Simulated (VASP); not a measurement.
Here is the system:

```xyz
4
Lattice="3.8250 0.0000 0.0000 0.0000 3.8250 0.0000 0.0000 0.0000 3.8250" Properties=species:S:1:pos:R:3 pbc="T T T"
Cu     0.0000     1.9125     1.9125
Cu     1.9125     0.0000     1.9125
Cu     1.9125     1.9125     0.0000
Au     0.0000     0.0000     0.0000
```

These are SCAN meta-GGA, VASP's PBE PAW potentials (set 64) (plane waves; VASP) values and carry that method's errors. Settings: 400 eV cut-off, 7×7×7 Γ-centred mesh, first-order Methfessel-Paxton smearing of 0.10 eV, potentials Cu Au.

Unless said otherwise, spin-orbit coupling is left out, though it shifts the bands of the heavy elements here.

Q: Predict the energy per atom (σ→0), pressure, band gap (on the k-mesh) with the smallest direct gap where there is one.

A: 
band gap (on the k-mesh): none (metal, semimetal or under 0.01 eV)
energy per atom (σ→0): -28.694 eV/atom
pressure: -14.05 GPa

Only differences to runs with the same potentials and settings are physical.

The compound is Cu3Au in the L1_2 structure. The cell was not relaxed at this level. The run is one of a series of settings (GGA removed, LMIXTAU = .TRUE., METAGGA = SCAN against the base run), some of them coarse on purpose.
